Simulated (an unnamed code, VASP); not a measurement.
# Nb (Nb(111)): VASP beside the unnamed code

One calculation is typed for both programs; each brings its own data sets and cutoff. How far apart do they land?

Main program and level: unnamed code; plane waves, with VASP 6.6.1 beside it; band structure at PBE.

## 1. Starting point

The cell holds 11 atoms: 11 Nb. Cell: a = 4.667 Å, b = 4.667 Å, c = 27.526 Å, α = 90.0°, β = 90.0°, γ = 60.0°. Vacuum lies along c.

## 2. The unnamed code: band structure, PBE

The unnamed code runs on its default PAW (the set named soft_2) files.

Levels along a path test the potential and the projectors away from the mesh points.

The input, input.yaml:

```yaml
crystal:
  lattice:
    - [4.6669047558, 0.0, 0.0]
    - [2.3334523779, 4.0416580756, 0.0]
    - [0.0, 0.0, 27.5262794416]
  atoms:
    - { symbol: Nb, position: [0.6666666667, 0.6666666667, 0.3269602788] }
    - { symbol: Nb, position: [0.0, 0.0, 0.361568223] }
    - { symbol: Nb, position: [0.3333333333, 0.3333333333, 0.3961761673] }
    - { symbol: Nb, position: [0.6666666667, 0.6666666667, 0.4307841115] }
    - { symbol: Nb, position: [0.0, 0.0, 0.4653920558] }
    - { symbol: Nb, position: [0.3333333333, 0.3333333333, 0.5] }
    - { symbol: Nb, position: [0.6666666667, 0.6666666667, 0.5346079442] }
    - { symbol: Nb, position: [0.0, 0.0, 0.5692158885] }
    - { symbol: Nb, position: [0.3333333333, 0.3333333333, 0.6038238327] }
    - { symbol: Nb, position: [0.6666666667, 0.6666666667, 0.638431777] }
    - { symbol: Nb, position: [0.0, 0.0, 0.6730397212] }
hamiltonian:
  xc: pbe
  pseudopotentials: { kind: paw }
kpoints:
  mp_grid: { grid: [12, 12, 1] }
  band_path:
    path:
      - [0.0, 0.0, 0.0]
      - [0.0, -0.03846, 0.0]
      - [0.0, -0.07692, 0.0]
      - [0.0, -0.15385, 0.0]
      - [0.0, -0.19231, 0.0]
      - [0.0, -0.26923, 0.0]
      - [0.0, -0.30769, 0.0]
      - [0.0, -0.34615, 0.0]
      - [0.0, -0.42308, 0.0]
      - [0.0, -0.46154, 0.0]
      - [0.0, -0.5, 0.0]
      - [0.02564, -0.48718, 0.0]
      - [0.05128, -0.47436, 0.0]
      - [0.10256, -0.44872, 0.0]
      - [0.12821, -0.4359, 0.0]
      - [0.17949, -0.41026, 0.0]
      - [0.20513, -0.39744, 0.0]
      - [0.25641, -0.37179, 0.0]
      - [0.28205, -0.35897, 0.0]
      - [0.30769, -0.34615, 0.0]
      - [0.33333, -0.33333, 0.0]
      - [0.30769, -0.30769, 0.0]
      - [0.25641, -0.25641, 0.0]
      - [0.23077, -0.23077, 0.0]
      - [0.20513, -0.20513, 0.0]
      - [0.15385, -0.15385, 0.0]
      - [0.12821, -0.12821, 0.0]
      - [0.07692, -0.07692, 0.0]
      - [0.05128, -0.05128, 0.0]
      - [0.0, 0.0, 0.0]
    npoints: 1
scf:
  occupations: { method: fermi_dirac, width: 0.1 }
  n_extra_bands: 11
efield:
  axis: 3
  dipole_correction: true
  ramp_width: 0.04
output:
  forces: true
  eigenvalues: true
```

Started as:

```sh
$ dft run input.yaml --threads 4 --pin off --max-ram 9216MiB --backend cpu --events-out ev --progress --plain --runs-dir out
```

Numbers of over 12 decimals in the logs are rounded to 6 here.

Log:

```text
scf.n_extra_bands = 11 over 72 filled bands (N_el = 143.0): the run solves 83 bands
Engine: dft, x86_64-unknown-linux-gnu
Pseudopotentials: kind: paw
Pseudopotential: Nb, paw, valence charge 13, recommended cutoff 420 eV (normal), Nb.paw
Functional definition: PBE
  parameter kappa = 0.804
  parameter beta = 0.066725
  exchange = pbe_x(kappa = kappa, mu = beta*pi^2/3)
  correlation = pbe_c(beta = beta)
Crystal: 11 atoms, lattice volume = 519.202 Å³
Basis set: ecut = 420 eV, 10177 PW (Γ), exchange–correlation on 64×64×384 points (8 copies of the dense FFT grid, shifted against one another)
Bands: 83, of which v1, the nominal top of the filled ones, is band 72 counted from 1 (71 counted from 0)
Symmetry: 6 space group operations
k-points: 19 of 144 (time reversal used)
Non-local potential: Nb, projectors of the file, l = 0: 3, l = 1: 2, l = 2: 2, l = 3: 1
PAW form: soft (Blöchl's): semilocal exchange-correlation on the pseudo side does not see the compensation charge
PAW one-centre angular grid: Nb, 590 points (default); XC on 64 Gauss nodes
Initial density: superposition of atomic densities (neutral atoms: chi_scale 0, normalization atom), corrected by the library's trained network
Initial wavefunctions: pseudopotential atomic-orbital guess
Functional: x = pbe(κ = 0.804, μ = 0.219515), c = pbe(β = 0.066725)
SCF iter   1: F=—  HF=-50069.243903 eV  |F-HF|=—  |Δ(HF+E_count)|=         —  Δρ=8.21e-3  dr2=6.05e0  ethr=1.77e-3  p=0.000 e·Å  D=2.61e-13 V/Å  ΔV_dip=-0.00 eV  dr2_dipole=7.70e-8  V_vac-E_F(+/−)=3.82/3.82 eV  ⟨swp⟩=10.6  Hψ=7482  notcnv=0
efield: sawtooth ramp at fractional position 0.9800 (placed from the atoms, in the widest stretch of the axis that holds none; the zero of the levels goes with the place), width 0.0400; the density the first Hamiltonian is built on has a dipole p = 0.000 e·Å; the dipole correction subtracts the counter field D = 2.61e-13 V/Å, which shifts the + side's vacuum level by -0.00 eV against the − side's; the planar-averaged density in the ramp window peaks in size at 1.2e-5 e/Å³
preconditioner: auto → LDOS  [metal: Δε(μ)=0.035 eV  Ē_g=2.791 eV  σ=0.100 eV  W_gap=0.09  n_scr=96 (ndim 8)  ℏωp=12.1 eV  f_vac=0.536  D(μ)=14.38/eV (n_scr^D=108)  β→1.0]
SCF iter   2: F=—  HF=-50069.126199 eV  |F-HF|=—  |Δ(HF+E_count)|=   1.18e-1  Δρ=3.34e-3  dr2=5.57e-1  ethr=1.77e-3  p=-0.000 e·Å  D=-6.70e-7 V/Å  ΔV_dip=0.00 eV  dr2_dipole=1.23e-6  V_vac-E_F(+/−)=3.31/3.31 eV  ⟨swp⟩=2.6  Hψ=1959  notcnv=0
SCF iter   3: F=—  HF=-50069.114423 eV  |F-HF|=—  |Δ(HF+E_count)|=   1.18e-2  Δρ=6.60e-4  dr2=1.29e-2  ethr=3.89e-4  p=0.000 e·Å  D=2.97e-5 V/Å  ΔV_dip=-0.00 eV  dr2_dipole=1.72e-6  V_vac-E_F(+/−)=3.44/3.44 eV  ⟨swp⟩=2.0  Hψ=1644  notcnv=0
SCF iter   4: F=—  HF=-50069.114874 eV  |F-HF|=—  |Δ(HF+E_count)|=   4.51e-4  Δρ=1.79e-4  dr2=2.89e-4  ethr=9.05e-6  p=-0.000 e·Å  D=-8.07e-7 V/Å  ΔV_dip=0.00 eV  dr2_dipole=7.11e-8  V_vac-E_F(+/−)=3.41/3.41 eV  ⟨swp⟩=2.2  Hψ=1981  notcnv=0
SCF iter   5: F=—  HF=-50069.114901 eV  |F-HF|=—  |Δ(HF+E_count)|=   2.70e-5  Δρ=5.42e-5  dr2=2.83e-5  ethr=2.02e-7  p=0.000 e·Å  D=6.46e-6 V/Å  ΔV_dip=-0.00 eV  dr2_dipole=3.00e-8  V_vac-E_F(+/−)=3.41/3.41 eV  ⟨swp⟩=3.1  Hψ=2403  notcnv=0
SCF iter   6: F=—  HF=-50069.115643 eV  |F-HF|=—  |Δ(HF+E_count)|=   7.42e-4  Δρ=1.98e-5  dr2=4.27e-6  ethr=1.98e-8  p=-0.000 e·Å  D=-1.07e-6 V/Å  ΔV_dip=0.00 eV  dr2_dipole=3.21e-9  V_vac-E_F(+/−)=3.41/3.41 eV  ⟨swp⟩=2.8  Hψ=3091  notcnv=0
SCF iter   7: F=—  HF=-50069.115645 eV  |F-HF|=—  |Δ(HF+E_count)|=   1.68e-6  Δρ=4.75e-6  dr2=2.07e-7  ethr=2.99e-9  p=0.000 e·Å  D=4.27e-7 V/Å  ΔV_dip=-0.00 eV  dr2_dipole=7.08e-10  V_vac-E_F(+/−)=3.41/3.41 eV  ⟨swp⟩=2.1  Hψ=2426  notcnv=0
SCF iter   8: F=-50069.115645 eV  HF=-50069.115645 eV  |F-HF|=2.10e-8  |Δ(HF+E_count)|=   1.89e-7  Δρ=1.37e-6  dr2=2.25e-8  ethr=6.99e-11  p=-0.000 e·Å  D=-1.07e-7 V/Å  ΔV_dip=0.00 eV  dr2_dipole=1.13e-11  V_vac-E_F(+/−)=3.41/3.41 eV  ⟨swp⟩=10.5  Hψ=7009  notcnv=0
SCF 1 converged in 8 iterations: F = -50069.115645 eV  dr2 = 2.25e-8
  greatest PAW one-centre occupation: 0.998 electrons in one spin orbital (limit 2), on the Nb atom at site 5 (counted from 0), in its partial waves of l = 0
NSCF: frozen V_eff on 30 k-points
efield: sawtooth ramp at fractional position 0.9800 (kept from the solve that this one continues, or follows in the run), width 0.0400; the density the first Hamiltonian is built on has a dipole p = -0.000 e·Å; the dipole correction subtracts the counter field D = -1.07e-7 V/Å, which shifts the + side's vacuum level by +0.00 eV against the − side's; the planar-averaged density in the ramp window peaks in size at 1.3e-7 e/Å³
SCF converged after 8 iterations
Free energy (F): -50069.115645 eV
Harris-Foulkes:  -50069.115645 eV  (|F-HF|=2.10e-8)
Internal energy: -50068.594636 eV  (E = F + TS)
E sigma→0 (E₀):  -50068.855140 eV
Entropy (-TS):   -0.521009 eV (-47.364 meV/atom)
Fermi energy:    4.772187 eV
Dipole field:    D = 0.000003 V/Å  (p = 0.000008 e·Å, saw-weighted, corrected)
Work function:   Φ+ = 3.4123 eV   Φ− = 3.4124 eV
Levels:          The Fermi level and band energies are counted from a zero that moves with the ramp; work functions are not
--- Per-component energies (eV) ---
  E_band       = -2612.210246
  E_kinetic    = 4327.556462
  E_local      = -179822.991547  (includes V_loc(G=0)·N_el)
  E_nonlocal   = 1325.273487
  E_hartree    = 87536.461737
  E_xc         = -1921.420006
  E_vxc        = -2329.560299  (∫ρ·V_xc dr)
  E_paw        = -33808.556684  (= ΣΔE_a)
  E_vpaw       = -1185.438676  (= ΣTr[D̂ρ^β])
  E_aug_tail   = 0.000074  (compensation charges beyond the density's cutoff)
  E_efield     = 0.000000  (sawtooth field / dipole correction)
  E_vefield    = 0.000000  (∫n·V_field dr)
  E_ewald      = 72295.081842
  E_smearing   = -0.521009  (= −TS)
  E_closure    = 0.000000  (closes the sum)
  Σ components = -50069.115645   (vs F -50069.115645, Δ=0.00e0)
--- Forces (eV/Å), atoms counted from 1 ---
  atom   1  Nb     0.00000000    -0.00000000     1.62379523
  atom   2  Nb    -0.00000000     0.00000000     0.12913400
  atom   3  Nb    -0.00000000     0.00000000    -1.10155160
  atom   4  Nb    -0.00000000    -0.00000000    -0.53614306
  atom   5  Nb    -0.00000000    -0.00000000    -0.44603998
  atom   6  Nb    -0.00000000    -0.00000000    -0.00000180
  atom   7  Nb     0.00000000     0.00000000     0.44604200
  atom   8  Nb     0.00000000     0.00000000     0.53615413
  atom   9  Nb     0.00000000    -0.00000000     1.10155473
  atom  10  Nb     0.00000000    -0.00000000    -0.12914531
  atom  11  Nb    -0.00000000     0.00000000    -1.62380460
  max |Σ_I F_I| component: 6.26e-6 eV/Å
--- Band table (eV; the first three rows and the last of 19) ---
  k-point 0: bands = [... 68 lower, 4.1886, 4.3714, 4.3714, 4.4886, 4.4886, 4.9045, 4.9045, 4.9452, ... 7 higher]
  k-point 1: bands = [... 68 lower, 4.2424, 4.4382, 4.4454, 4.5661, 4.5692, 4.9003, 4.9251, 5.0056, ... 7 higher]
  k-point 2: bands = [... 68 lower, 4.5208, 4.5409, 4.5707, 4.7314, 4.8491, 4.9073, 4.9988, 5.1213, ... 7 higher]
  k-point 18: bands = [... 68 lower, 4.4632, 4.5010, 4.5010, 4.8352, 4.8432, 4.8454, 4.8454, 5.2729, ... 7 higher]
```

Elapsed: 34 s, on 4 threads of Intel Xeon Platinum 8488C (Sapphire Rapids), shared host; peak memory 1.6 GiB.

The column dr2 measures how far the density is from self-consistency, as an energy; F and HF (Harris–Foulkes) agree once it is small.

(Continued in part 2 of 2.)

[Lines on the potential files, build, host, timing and source positions are cut from VASP's logs without a mark.]

[Logs are printed without paths, hosts, clocks, repeated set-up lines and the standing remarks that a program may print on its own settings, such as how far it seeks lower states.]

[Hosts, paths, dates, database ids (printed as entryN), source tags and the programs' standing remarks are cut or masked in the printed files.]
